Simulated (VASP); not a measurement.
Method: PBE GGA, VASP's PBE PAW potentials (set 64) (plane waves; VASP).

Input for VASP

### KPOINTS
```
Automatic mesh
0
Gamma
10 10 1
0 0 0
```

### INCAR
```
SYSTEM  =  Ta(110) slab
PREC  =  Normal; ENCUT  =  400; LREAL  =  .False.
LASPH  =  .True.
EDIFF  =  1E-6; NELM  =  100; NELMIN  =  4
ALGO  =  Normal; LMAXMIX  =  6
ISMEAR  =  1; SIGMA  =  0.1
GGA  =  PE
LWAVE  =  .False.; LCHARG  =  .False.; LORBIT  =  11
LVHAR  =  .True.
DIPOL  =  0.5 0.5 0.5
LDIPOL  =  .True.; IDIPOL  =  3
```

**POSCAR**
```
Ta(110) slab
1
    2.8748835831     0.0000000000     0.0000000000
   -0.9582945277     2.7104663614     0.0000000000
    0.0000000000     0.0000000000    24.4785550719
Ta
4
Direct
  0.7500000000   0.2500000000   0.3605592104
  0.2500000000   0.7500000000   0.4518038360
  0.7500000000   0.2500000000   0.5481961640
  0.2500000000   0.7500000000   0.6394407896
```

POTCAR, in this order: Ta_pv (PBE.64 set). Program: vasp_std. Read from the step before: WAVECAR.

Task: What will the output report for the number of irreducible k-points (NKPTS), largest plane-wave count, number of space-group operations, FFT grid (NGX, NGY, NGZ)?

Result: 
- number of irreducible k-points (NKPTS) = 31
- largest plane-wave count = 3502
- number of space-group operations = 8
- FFT grid (NGX, NGY, NGZ) = 14 × 14 × 120

The cell is a thin slab with vacuum, built from Ta (bcc): (110) face.
